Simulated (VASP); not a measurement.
OSZICAR of a VASP run on GeS (space group Pnma):

File OSZICAR:
```
       N       E                     dE             d eps       ncg     rms          rms(c)
DAV:   1     0.753693000487E+03    0.75369E+03   -0.27925E+04  1456   0.265E+03
DAV:   2     0.103271079316E+03   -0.65042E+03   -0.62378E+03  1152   0.748E+02
DAV:   3    -0.286725019634E+02   -0.13194E+03   -0.12758E+03  1392   0.189E+02
DAV:   4    -0.370942941437E+02   -0.84218E+01   -0.83459E+01  1352   0.551E+01
DAV:   5    -0.373514318616E+02   -0.25714E+00   -0.25682E+00  1384   0.933E+00    0.132E+01
DAV:   6    -0.365576560026E+02    0.79378E+00   -0.18288E+00  1600   0.656E+00    0.877E+00
DAV:   7    -0.365518169529E+02    0.58390E-02   -0.66251E-01  1480   0.285E+00    0.196E+00
DAV:   8    -0.365428277218E+02    0.89892E-02   -0.76959E-02  1552   0.183E+00    0.408E-01
DAV:   9    -0.365433893669E+02   -0.56165E-03   -0.99232E-03  1336   0.577E-01    0.162E-01
DAV:  10    -0.365434918263E+02   -0.10246E-03   -0.10840E-03  1576   0.158E-01    0.735E-02
DAV:  11    -0.365435621484E+02   -0.70322E-04   -0.13669E-04  1568   0.821E-02    0.240E-02
DAV:  12    -0.365435696829E+02   -0.75345E-05   -0.20583E-05  1216   0.220E-02    0.107E-02
DAV:  13    -0.365435727875E+02   -0.31045E-05   -0.80977E-06  1080   0.168E-02    0.426E-03
DAV:  14    -0.365435727652E+02    0.22284E-07   -0.11495E-06   784   0.781E-03
   1 F= -.36543573E+02 E0= -.36543573E+02  d E =-.211353E-52
```

Question: Which electronic solver shows in the log?

Answer: It is blocked Davidson (ALGO = Normal, or the opening steps of other solvers). The INCAR had ALGO = Normal.

Question: Can the final energy be trusted as converged?

Answer: The calculation finished and met its thresholds. It stopped with EDIFF = 1E-6, NELM = 100 (PBE GGA, plane waves, VASP's PBE PAW potentials (set 64)).

The structure comes from a computed database's GeS entry. The cell was not relaxed at this level. The k-mesh is coarse (spacing up to 0.46 per Å, 2π included), so the numbers may not be converged in it.
